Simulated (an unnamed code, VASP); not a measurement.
## Si7N4O8 (silicon oxynitride glass) in two plane-wave programs

Wanted: the spread between two codes on one cell, functional and k mesh. Of the first pair: The structure shown is the start of the unnamed-code relaxation below; VASP solves that cell, so the two are compared at the walk's first step.

Method: plane waves, with VASP 6.6.1 beside it; PBE, in the unnamed code.

## Step 1: The starting structure

The cell holds 38 atoms: 14 Si, 16 O and 8 N. Its edges and angles: a = 7.810 Å, b = 7.810 Å, c = 7.810 Å, α = 90.0°, β = 90.0°, γ = 90.0°. As first built, before any earlier steps moved the atoms or strained the cell (in the runner's words): kind silicon oxynitride glass; units_of_the_quenched_model {'SiO2': 8, 'Si3N4': 2}; melt_K 4000; rate_K_ps 10; atoms 38.

Structure file:

```cif
data_structure
_symmetry_space_group_name_H-M 'P 1'
_symmetry_Int_Tables_number 1
_cell_length_a 7.8103
_cell_length_b 7.8103
_cell_length_c 7.8103
_cell_angle_alpha 90.000
_cell_angle_beta 90.000
_cell_angle_gamma 90.000
_cell_volume 476.44
loop_
_atom_site_label
_atom_site_type_symbol
_atom_site_fract_x
_atom_site_fract_y
_atom_site_fract_z
_atom_site_occupancy
Si1 Si 0.75544 0.54707 0.66969 1
Si2 Si 0.24529 0.01043 0.62502 1
Si3 Si 0.23365 0.79675 0.29136 1
Si4 Si 0.64156 0.68308 0.93014 1
Si5 Si 0.03607 0.19563 0.13430 1
Si6 Si 0.44912 0.49174 0.40851 1
Si7 Si 0.58788 0.84162 0.28094 1
Si8 Si 0.94537 0.88802 0.36164 1
Si9 Si 0.08845 0.35622 0.78695 1
Si10 Si 0.66902 0.95387 0.63995 1
Si11 Si 0.23882 0.72270 0.90431 1
Si12 Si 0.05329 0.47524 0.43309 1
Si13 Si 0.43784 0.18614 0.13732 1
Si14 Si 0.73295 0.25864 0.88919 1
O15 O 0.45607 0.97247 0.62752 1
O16 O 0.18347 0.52124 0.87991 1
O17 O 0.18407 0.84470 0.74556 1
O18 O 0.23969 0.19008 0.09584 1
O19 O 0.61900 0.50203 0.52871 1
O20 O 0.19798 0.79412 0.08847 1
O21 O 0.02051 0.33990 0.29160 1
O22 O 0.73160 0.12819 0.71881 1
O23 O 0.46969 0.99143 0.21959 1
O24 O 0.19123 0.19454 0.71060 1
O25 O 0.68434 0.75503 0.12349 1
O26 O 0.44450 0.71865 0.90852 1
O27 O 0.94023 0.03310 0.20191 1
O28 O 0.26007 0.46182 0.49916 1
O29 O 0.58291 0.17771 0.01036 1
O30 O 0.46991 0.34301 0.27863 1
N31 N 0.15532 0.96185 0.43026 1
N32 N 0.94939 0.26060 0.94746 1
N33 N 0.73552 0.77187 0.74867 1
N34 N 0.74239 0.91114 0.43133 1
N35 N 0.67372 0.46868 0.86724 1
N36 N 0.02798 0.68096 0.35718 1
N37 N 0.95173 0.45690 0.63326 1
N38 N 0.42456 0.69875 0.33422 1
```

## Step 2: unnamed code: relaxation, PBE

The unnamed code runs on its PAW soft_1 files.

The two programs are compared at the cell with which this relaxation starts, whose forces are those of its first step.

input.yaml

```yaml
crystal:
  lattice:
    - [7.8103190124, 0.0, 0.0]
    - [0.0, 7.8103190124, 0.0]
    - [0.0, 0.0, 7.8103190124]
  atoms:
    - { symbol: Si, position: [0.755438, 0.547068, 0.669693] }
    - { symbol: Si, position: [0.245291, 0.010434, 0.625022] }
    - { symbol: Si, position: [0.23365, 0.796749, 0.291361] }
    - { symbol: Si, position: [0.641557, 0.683075, 0.930145] }
    - { symbol: Si, position: [0.036075, 0.195626, 0.134301] }
    - { symbol: Si, position: [0.44912, 0.491736, 0.408512] }
    - { symbol: Si, position: [0.587879, 0.841617, 0.280937] }
    - { symbol: Si, position: [0.945371, 0.888022, 0.361639] }
    - { symbol: Si, position: [0.088454, 0.356216, 0.786948] }
    - { symbol: Si, position: [0.669017, 0.953872, 0.63995] }
    - { symbol: Si, position: [0.238825, 0.722696, 0.904311] }
    - { symbol: Si, position: [0.053287, 0.475245, 0.433089] }
    - { symbol: Si, position: [0.437844, 0.186135, 0.137318] }
    - { symbol: Si, position: [0.732955, 0.258636, 0.889192] }
    - { symbol: O, position: [0.456068, 0.972465, 0.627521] }
    - { symbol: O, position: [0.183466, 0.521236, 0.879905] }
    - { symbol: O, position: [0.184068, 0.844699, 0.745559] }
    - { symbol: O, position: [0.239693, 0.190082, 0.09584] }
    - { symbol: O, position: [0.619001, 0.50203, 0.528706] }
    - { symbol: O, position: [0.197977, 0.794119, 0.088466] }
    - { symbol: O, position: [0.020505, 0.339896, 0.291599] }
    - { symbol: O, position: [0.731604, 0.128188, 0.718811] }
    - { symbol: O, position: [0.469687, 0.991434, 0.219592] }
    - { symbol: O, position: [0.191234, 0.194537, 0.710601] }
    - { symbol: O, position: [0.684338, 0.755027, 0.123488] }
    - { symbol: O, position: [0.444499, 0.718651, 0.908517] }
    - { symbol: O, position: [0.940232, 0.033097, 0.201908] }
    - { symbol: O, position: [0.26007, 0.461818, 0.49916] }
    - { symbol: O, position: [0.582911, 0.177708, 0.010359] }
    - { symbol: O, position: [0.469911, 0.343008, 0.278626] }
    - { symbol: "N", position: [0.155324, 0.961855, 0.430257] }
    - { symbol: "N", position: [0.949385, 0.260601, 0.947455] }
    - { symbol: "N", position: [0.735515, 0.771865, 0.748672] }
    - { symbol: "N", position: [0.742386, 0.911141, 0.431327] }
    - { symbol: "N", position: [0.673717, 0.468679, 0.867236] }
    - { symbol: "N", position: [0.027984, 0.680961, 0.35718] }
    - { symbol: "N", position: [0.951728, 0.456901, 0.633263] }
    - { symbol: "N", position: [0.424556, 0.698753, 0.334221] }
  symmetry: { detect: false }
kpoints:
  mp_grid: { grid: [2, 2, 2] }
scf:
  occupations: { method: fermi_dirac, width: 0.05 }
hamiltonian:
  xc: pbe
  pseudopotentials: { kind: paw, paw: { folder: soft_1 } }
output:
  forces: true
  stress: true
relax:
  f_tol: 0.04
  max_steps: 100
  escape_saddle: false
  cell: { stress_tol: 0.4, fix: [] }
```

Launch:

```
$ dft run input.yaml --threads 4 --pin off --max-ram 16384MiB --backend cpu --events-out ev --progress --plain --runs-dir out
```

Numbers of over 12 decimals in the logs are rounded to 6 here.

The program printed:

```text
Engine: dft, aarch64-unknown-linux-gnu
Pseudopotentials: kind: paw
Pseudopotential: Si, paw, valence charge 4, recommended cutoff 420 eV (normal), soft_1/Si.paw
Pseudopotential: O, paw, valence charge 6, recommended cutoff 420 eV (normal), soft_1/O.paw
Pseudopotential: N, paw, valence charge 5, recommended cutoff 420 eV (normal), soft_1/N.paw
Functional definition: PBE
  parameter kappa = 0.804
  parameter beta = 0.066725
  exchange = pbe_x(kappa = kappa, mu = beta*pi^2/3)
  correlation = pbe_c(beta = beta)
Crystal: 38 atoms, lattice volume = 476.438 Å³
Basis set: ecut = 420 eV, 9315 PW (Γ), exchange–correlation on 108×108×108 points (8 copies of the dense FFT grid, shifted against one another)
Bands: 134, of which v1, the nominal top of the filled ones, is band 96 counted from 1 (95 counted from 0)
Symmetry: 1 space group operations
k-points: 8
Non-local potential: Si, projectors of the file, l = 0: 2, l = 1: 2, l = 2: 1
Non-local potential: O, projectors of the file, l = 0: 2, l = 1: 2, l = 2: 1
Non-local potential: N, projectors of the file, l = 0: 2, l = 1: 2, l = 2: 1
PAW form: soft (Blöchl's): semilocal exchange-correlation on the pseudo side does not see the compensation charge
PAW one-centre angular grid: Si, 110 points (default); XC on 64 Gauss nodes
PAW one-centre angular grid: O, 110 points (default); XC on 64 Gauss nodes
PAW one-centre angular grid: N, 110 points (default); XC on 64 Gauss nodes
Initial density: superposition of atomic densities (chi_scale 0.1, normalization cell, long waves kept (reshape's long-wave potential 0.59 eV rms))
Initial wavefunctions: pseudopotential atomic-orbital guess
Functional: x = pbe(κ = 0.804, μ = 0.219515), c = pbe(β = 0.066725)
SCF iter   1: F=—  HF=-21118.085346 eV  |F-HF|=—  |Δ(HF+E_count)|=         —  Δρ=1.38e-1  dr2=1.02e2  ethr=3.10e-3  ⟨swp⟩=6.1  Hψ=4939  notcnv=0  defer=175
preconditioner: auto → Resta (q_TF=auto, 2.345 Å⁻¹)  ε∞=3.1  [insulator: Δε(μ)=5.099 eV  Ē_g=16.327 eV  σ=0.050 eV  W_gap=1.00  n_scr=92 (ndim 8)  ℏωp=23.6 eV  f_vac=0.038  D(μ)=0.00/eV (n_scr^D=0)  ε∞_Penn≈3.1]
SCF iter   2: F=—  HF=-21088.546564 eV  |F-HF|=—  |Δ(HF+E_count)|=    2.95e1  Δρ=4.46e-2  dr2=7.22e0  ethr=3.10e-3  ⟨swp⟩=4.5  Hψ=2650  notcnv=0  defer=258
SCF iter   3: F=—  HF=-21087.312462 eV  |F-HF|=—  |Δ(HF+E_count)|=    1.23e0  Δρ=2.22e-2  dr2=1.91e0  ethr=3.10e-3  ⟨swp⟩=3.0  Hψ=1311  notcnv=0  defer=254
SCF iter   4: F=—  HF=-21087.090178 eV  |F-HF|=—  |Δ(HF+E_count)|=   2.22e-1  Δρ=3.57e-3  dr2=6.43e-2  ethr=9.92e-4  ⟨swp⟩=4.6  Hψ=1530  notcnv=0  defer=254
SCF iter   5: F=—  HF=-21087.112339 eV  |F-HF|=—  |Δ(HF+E_count)|=   2.22e-2  Δρ=2.55e-3  dr2=2.56e-2  ethr=3.35e-5  ⟨swp⟩=2.8  Hψ=2010  notcnv=0  defer=251
SCF iter   6: F=—  HF=-21087.114026 eV  |F-HF|=—  |Δ(HF+E_count)|=   1.69e-3  Δρ=4.71e-4  dr2=1.22e-3  ethr=1.33e-5  ⟨swp⟩=2.0  Hψ=1563  notcnv=0  defer=251
SCF iter   7: F=—  HF=-21087.115687 eV  |F-HF|=—  |Δ(HF+E_count)|=   1.66e-3  Δρ=2.00e-4  dr2=1.68e-4  ethr=6.35e-7  ⟨swp⟩=2.0  Hψ=1448  notcnv=0  defer=251
SCF iter   8: F=—  HF=-21087.115748 eV  |F-HF|=—  |Δ(HF+E_count)|=   6.07e-5  Δρ=8.30e-5  dr2=2.75e-5  ethr=8.77e-8  ⟨swp⟩=2.0  Hψ=1505  notcnv=0  defer=251
SCF iter   9: F=—  HF=-21087.116903 eV  |F-HF|=—  |Δ(HF+E_count)|=   1.16e-3  Δρ=1.66e-5  dr2=1.33e-6  ethr=1.43e-8  ⟨swp⟩=2.0  Hψ=1550  notcnv=0  defer=251
SCF iter  10: F=—  HF=-21087.116906 eV  |F-HF|=—  |Δ(HF+E_count)|=   2.65e-6  Δρ=9.20e-6  dr2=3.48e-7  ethr=6.93e-10  ⟨swp⟩=2.0  Hψ=1589  notcnv=0  defer=251
SCF iter  11: F=-21087.116906 eV  HF=-21087.116906 eV  |F-HF|=6.68e-9  |Δ(HF+E_count)|=   8.66e-8  Δρ=3.25e-6  dr2=4.52e-8  ethr=5.21e-11  ⟨swp⟩=5.0  Hψ=3974  notcnv=0
SCF 1 converged in 11 iterations: F = -21087.116906 eV  dr2 = 4.52e-8
  greatest PAW one-centre occupation: 0.867 electrons in one spin orbital (limit 2), on the O atom at site 28 (counted from 0), in its partial waves of l = 0
relax step   1: F+E_penalty+E_count = -21087.11690583 eV  Δ(F+E_penalty+E_count) = +0.000e0 eV  max|allowed force component| = 4.914e0 eV/Å  Δτ_max = 0.0000 Å  P = +2.834 GPa  Ω = 476.438 Å³  (11 SCF iters, dr2 threshold 1.00e-7 eV, accepted)
[...]
relax step   6: F+E_penalty+E_count = -21089.93013195 eV  Δ(F+E_penalty+E_count) = -4.526e-3 eV  max|allowed force component| = 2.075e-2 eV/Å  Δτ_max = 0.0259 Å  P = +0.015 GPa  Ω = 475.045 Å³  energy of the carried Pulay correction = +2.695e-3 eV  (6 SCF iters, dr2 threshold 1.14e-6 eV, accepted)
[...]
relax step   7: F+E_penalty+E_count = -21089.94674534 eV  Δ(F+E_penalty+E_count) = -1.661e-2 eV  max|allowed force component| = 2.099e-2 eV/Å  Δτ_max = 0.0000 Å  P = +0.067 GPa  Ω = 475.045 Å³  stress off target by 2.29e-1 GPa  SCF on the basis re-selected at this cell (its energy is not comparable with the rows above)  (4 SCF iters)
basis re-selected at this cell: Δ(F+E_penalty+E_count) = -1.661e-2 eV, ΔP = +0.051 GPa vs the last step (what re-selecting the basis moved, of the pressure what is left beyond the Pulay correction that the steps carried, after the strain that the cell walked since its last selection, with what the two solves' SCF thresholds leave and, on support functions, any second-order correction that the steps lacked; it is no m [...]
SCF converged after 4 iterations
Free energy (F): -21089.946745 eV
Harris-Foulkes:  -21089.946745 eV  (|F-HF|=3.21e-8)
Internal energy: -21089.946745 eV  (E = F + TS)
E sigma→0 (E₀):  -21089.946745 eV
Fermi energy:    6.807712 eV
--- Per-component energies (eV) ---
  E_band       = -585.774336
  E_kinetic    = 4427.555816
  E_local      = -10496.656396  (includes V_loc(G=0)·N_el)
  E_nonlocal   = 1413.904323
  E_hartree    = 3866.157289
  E_xc         = -2430.251554
  E_vxc        = -2758.639351  (∫ρ·V_xc dr)
  E_paw        = -10811.065773  (= ΣΔE_a)
  E_vpaw       = -904.274747  (= ΣTr[D̂ρ^β])
  E_aug_tail   = 0.020689  (compensation charges beyond the density's cutoff)
  E_ewald      = -7059.611140
  E_smearing   = -0.000000  (= −TS)
  E_closure    = 0.000000  (closes the sum)
  Σ components = -21089.946745   (vs F -21089.946745, Δ=0.00e0)
--- Forces (eV/Å), atoms counted from 1 ---
  atom   1  Si     0.01237223    -0.00119225    -0.01729152
  atom   2  Si    -0.01621122    -0.00011267    -0.01800534
  atom   3  Si    -0.00715704     0.01328588    -0.00219454
  atom   4  Si     0.00003495     0.02098827     0.00193114
  atom   5  Si    -0.01121331    -0.00169898    -0.00736778
  atom   6  Si     0.00671285     0.00368149     0.01143169
  atom   7  Si    -0.00046374    -0.00317611     0.01226102
  atom   8  Si     0.00294243     0.01253207     0.01106166
  atom   9  Si    -0.00128698     0.01003026    -0.00427264
  atom  10  Si    -0.00038044     0.00824445    -0.00071643
  atom  11  Si     0.00245691    -0.00932330    -0.00807311
  atom  12  Si    -0.01716064    -0.01032958    -0.00475142
  atom  13  Si    -0.01010677     0.00144359     0.00852879
  atom  14  Si     0.01806505    -0.00000802    -0.00408625
  atom  15  O      0.00067590    -0.00307006     0.00705276
  atom  16  O     -0.00213947    -0.00848807     0.00269710
  atom  17  O     -0.00286377     0.01147786     0.00398100
  atom  18  O      0.02071795    -0.00210317     0.00615815
  atom  19  O      0.00069183    -0.00223363     0.00115088
  atom  20  O      0.00676237     0.00297441     0.00945527
  atom  21  O      0.00152503     0.01127469     0.00822523
  atom  22  O     -0.00195094     0.00079156    -0.00215138
  atom  23  O      0.00793117    -0.00495272    -0.00636529
  atom  24  O     -0.00227980    -0.00004958     0.00131685
[...]
atom  31  N      0.01139393     0.00466704     0.01004531
  atom  32  N     -0.00267886    -0.00334547    -0.00024752
  atom  33  N     -0.00700491    -0.00407515     0.01400756
  atom  34  N     -0.00220274    -0.01246936    -0.00170540
  atom  35  N     -0.01133094    -0.02004397     0.00342695
  atom  36  N     -0.00355932    -0.01626835    -0.00560486
  atom  37  N      0.00254783    -0.00284936     0.00693593
  atom  38  N      0.00408364     0.00075062    -0.00686484
  max |Σ_I F_I| component: 3.04e-5 eV/Å
--- Stress (GPa, compression-positive) ---
        0.078010       0.047273      -0.029738
        0.047267      -0.035455      -0.117996
       -0.029735      -0.117997       0.157760
  P = ⅓ Tr σ = 0.0668 GPa (0.668 kbar)
--- Relaxed structure (6 steps of the walk, 6 accepted, 1 SCFs on fresh bases) ---
  F+E_penalty+E_count = -21089.94674534 eV   max|allowed force component| = 2.099e-2 eV/Å   (the final SCF, on the basis selected at the relaxed cell)
  cell:  # Å, volume = 475.0446 Å³
    - [7.848767, 0.070883, -0.034314]
    - [0.070883, 7.608678, -0.214105]
    - [-0.034314, -0.214105, 7.961527]
  atoms:
    - { symbol: Si, position: [0.757332, 0.542231, 0.664225] }
    - { symbol: Si, position: [0.243742, 0.00682468, 0.643869] }
    - { symbol: Si, position: [0.231708, 0.794837, 0.307528] }
    - { symbol: Si, position: [0.633582, 0.674521, 0.922786] }
    - { symbol: Si, position: [0.033950, 0.192060, 0.135385] }
    - { symbol: Si, position: [0.453735, 0.498556, 0.399694] }
    - { symbol: Si, position: [0.593767, 0.841633, 0.279120] }
    - { symbol: Si, position: [0.950580, 0.899816, 0.369996] }
    - { symbol: Si, position: [0.067294, 0.359412, 0.798329] }
    - { symbol: Si, position: [0.658781, 0.940020, 0.637197] }
    - { symbol: Si, position: [0.231153, 0.729459, 0.916597] }
    - { symbol: Si, position: [0.065118, 0.482169, 0.436356] }
    - { symbol: Si, position: [0.441295, 0.185540, 0.137276] }
    - { symbol: Si, position: [0.731536, 0.248309, 0.883524] }
    - { symbol: O, position: [0.451367, 0.975643, 0.631203] }
    - { symbol: O, position: [0.154778, 0.531042, 0.897297] }
    - { symbol: O, position: [0.167377, 0.862593, 0.772920] }
    - { symbol: O, position: [0.239702, 0.182086, 0.090576] }
    - { symbol: O, position: [0.627653, 0.484092, 0.509926] }
    - { symbol: O, position: [0.204772, 0.818477, 0.104649] }
    - { symbol: O, position: [0.0061157, 0.334324, 0.293600] }
    - { symbol: O, position: [0.740987, 0.126366, 0.706205] }
    - { symbol: O, position: [0.481882, 1.019588, 0.250357] }
    - { symbol: O, position: [0.201168, 0.207098, 0.722679] }
    - { symbol: O, position: [0.689593, 0.748338, 0.112922] }
    - { symbol: O, position: [0.433463, 0.707811, 0.901237] }
    - { symbol: O, position: [0.936199, 0.015492, 0.196891] }
    - { symbol: O, position: [0.271481, 0.451175, 0.481936] }
    - { symbol: O, position: [0.577488, 0.159780, -0.015610] }
    - { symbol: O, position: [0.488720, 0.370819, 0.233083] }
    - { symbol: N, position: [0.155188, 0.975277, 0.444622] }
    - { symbol: N, position: [0.942626, 0.255429, 0.949444] }
    - { symbol: N, position: [0.724748, 0.760955, 0.746274] }
    - { symbol: N, position: [0.741823, 0.891840, 0.436201] }
    - { symbol: N, position: [0.686291, 0.463753, 0.850762] }
    - { symbol: N, position: [0.043441, 0.684312, 0.352216] }
    - { symbol: N, position: [0.958578, 0.453198, 0.625395] }
    - { symbol: N, position: [0.431610, 0.711003, 0.344022] }
```

Wall time 49 s (4 threads of Arm Neoverse V2, shared host); peak memory 1.6 GiB.

Reading the cycles: dr2 is the Hartree energy of the density residual (eV), the measure of convergence; HF is the Harris–Foulkes estimate of the energy, which meets the free energy F at convergence.

(Part 1 of 2 ends here.)

[Lines on the potential files, build, host, timing and source positions are cut from VASP's logs without a mark.]

[Logs are printed without paths, hosts, clocks, repeated set-up lines and the standing remarks that a program may print on its own settings, such as how far it seeks lower states.]

[Hosts, paths, dates, database ids (printed as entryN), source tags and the programs' standing remarks are cut or masked in the printed files.]

[VASP runs that did not converge can be left out without a line of their own.]
